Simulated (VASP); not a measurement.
Output of a VASP run:

OSZICAR:
```
       N       E                     dE             d eps       ncg     rms          rms(c)
DAV:   1     0.152354217909E+03    0.15235E+03   -0.10014E+04  2704   0.157E+03
DAV:   2    -0.121291257241E+02   -0.16448E+03   -0.15963E+03  2902   0.427E+02
DAV:   3    -0.200021256325E+02   -0.78730E+01   -0.77530E+01  3012   0.945E+01
DAV:   4    -0.201231534434E+02   -0.12103E+00   -0.12084E+00  3074   0.114E+01
DAV:   5    -0.201246035568E+02   -0.14501E-02   -0.14500E-02  3124   0.113E+00    0.285E+01
DAV:   6    -0.148438497930E+02    0.52808E+01   -0.37005E+01  3507   0.759E+01    0.870E+00
DAV:   7    -0.140991531729E+02    0.74470E+00   -0.69934E+00  3217   0.337E+01    0.805E+00
DAV:   8    -0.139903542465E+02    0.10880E+00   -0.69302E-01  2937   0.120E+01    0.127E+00
DAV:   9    -0.139789846460E+02    0.11370E-01   -0.36461E-02  2975   0.268E+00    0.547E-01
DAV:  10    -0.139765159494E+02    0.24687E-02   -0.74200E-03  3240   0.127E+00    0.268E-01
DAV:  11    -0.139762959443E+02    0.22001E-03   -0.13816E-03  2844   0.494E-01    0.822E-02
DAV:  12    -0.139763559116E+02   -0.59967E-04   -0.46235E-04  2759   0.277E-01    0.106E-01
DAV:  13    -0.139763106124E+02    0.45299E-04   -0.18342E-04  2754   0.199E-01    0.464E-03
DAV:  14    -0.139763117306E+02   -0.11181E-05   -0.23540E-06  2395   0.181E-02    0.314E-03
DAV:  15    -0.139763118840E+02   -0.15346E-06   -0.38737E-07  1352   0.686E-03
   1 F= -.13976312E+02 E0= -.13975965E+02  d E =-.104185E-02
```

### OUTCAR
```
------------------------ aborting loop because EDIFF is reached ----------------------------------------
  FORCE on cell =-STRESS in cart. coord.  units (eV):
  Direction    XX          YY          ZZ          XY          YZ          ZX
  --------------------------------------------------------------------------------------
  Total        1.0121956      1.0121956      1.0121956      0.0000000     -0.0000000     -0.0000000
  in kB       91.4184804     91.4184804     91.4184804      0.0000000     -0.0000000     -0.0000000
  external PRESSURE =      91.4184804 kB  Pullay stress =       0.0000000 kB
  volume of cell :       17.74
      direct lattice vectors                 reciprocal lattice vectors
     0.000000000  2.070000000  2.070000000    -0.241545894  0.241545894  0.241545894
     2.070000000  0.000000000  2.070000000     0.241545894 -0.241545894  0.241545894
     2.070000000  2.070000000  0.000000000     0.241545894  0.241545894 -0.241545894
  FREE ENERGIE OF THE ION-ELECTRON SYSTEM (eV)
  ---------------------------------------------------
  free  energy   TOTEN  =       -13.9763118840 eV

  energy  without entropy=      -13.9752700329  energy(sigma->0) =      -13.97596460

 total charge

# of ion       s       p       d       tot
------------------------------------------
    1        2.247   6.284   3.002  11.534
    2        1.244   2.540   0.000   3.783
--------------------------------------------------
tot          3.491   8.824   3.002  15.317
```
(Selected blocks of OUTCAR.)

**POSCAR**
```
VN
1
    0.0000000000     2.0700000000     2.0700000000
    2.0700000000     0.0000000000     2.0700000000
    2.0700000000     2.0700000000     0.0000000000
V N
1 1
Direct
  0.0000000000   0.0000000000   0.0000000000
  0.5000000000   0.5000000000   0.5000000000
```

**Question.** Write an INCAR and KPOINTS that could have produced this output.

**Answer.** One answer among several that fit: the input of the run itself, PBE GGA + U (Dudarev), plane waves, VASP's PBE PAW potentials (set 64).

**KPOINTS**
```
Automatic mesh
0
Gamma
14 14 14
0 0 0
```

**INCAR**
```
# general
SYSTEM    = VN
PREC      = Accurate
ENCUT     = 520
LREAL     = .FALSE.   # projection in real space or not
LASPH     = .TRUE.   # aspherical one-centre terms

# electronic loop
EDIFF     = 1E-6   # SCF stop (eV)
NELM      = 100   # most electronic steps
ALGO      = Normal   # blocked Davidson
LMAXMIX   = 4   # l cut-off of mixed one-centre charges

# smearing
ISMEAR    = 1
SIGMA     = 0.1   # width (eV)

# functional
GGA       = PE   # PBE

# DFT+U
LDAU      = .TRUE.
LDAUTYPE  = 2   # Dudarev
LDAUL     = 2 -1
LDAUU     = 5.0 0
LDAUJ     = 0 0
LDAUPRINT = 1

# ions
ISIF      = 2

# output
LWAVE     = .FALSE.
LCHARG    = .FALSE.
LORBIT    = 10
```

POTCAR, in this order: V_sv N (PBE.64 set). Program: vasp_std.

The compound is VN in the rock salt structure, which distorts at low temperature. The cell was not relaxed at this level. The run is one of a series of settings (LDAU = .TRUE., LDAUJ = 0 0, LDAUL = 2 -1, LDAUTYPE = 2, LDAUU = 5.0 0 against the base run), some of them coarse on purpose. The run is not spin-polarised, so no magnetic state was tried. VASP warned that the highest band is occupied, so more bands are needed.
